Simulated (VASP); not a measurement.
Nb2S2N, 5 atoms in the cell. The cell holds a slab with vacuum, 5 atoms: a = 3.273 Å, b = 3.273 Å, c = 36.112 Å, α = 90.00°, β = 90.00°, γ = 120.00°. The cell was built by a generator and needn't be a form met in nature.

```yaml
Program: VASP 6.6.1
Task: single point
Functional: PBE
Dispersion: D3(BJ)
Potentials_or_basis: VASP PAW PBE potentials, release 64 (Nb_sv, N, S)
Cutoff: 520 eV
k_mesh: 12 × 12 × 1
Occupations: gaussian, width 0.1 eV
Spin: no spin polarisation
Dipole_correction: yes
Further_INCAR_settings: ALGO = Fast; EDIFF = 1e-06; NBANDS = 30
```

Potentials or basis: VASP PAW PBE potentials, release 64 (Nb_sv, N, S).

Launch:

```bash
$ cat potpaw_PBE.64/Nb_sv/POTCAR potpaw_PBE.64/N/POTCAR potpaw_PBE.64/S/POTCAR > POTCAR
$ mpirun -np 1 vasp_std > vasp.out
```

Hardware: 1 thread of Intel(R) Xeon(R) Platinum 8375C CPU @ 2.90GHz (Ice Lake) (shared host).

Q: Estimate the wall time of this run.

A: Wall time 8.5 min on 1 thread of Intel(R) Xeon(R) Platinum 8375C CPU @ 2.90GHz (Ice Lake), with other jobs on the host, peak memory 0.48 GiB. Counts: scf iterations 31, k points 19.
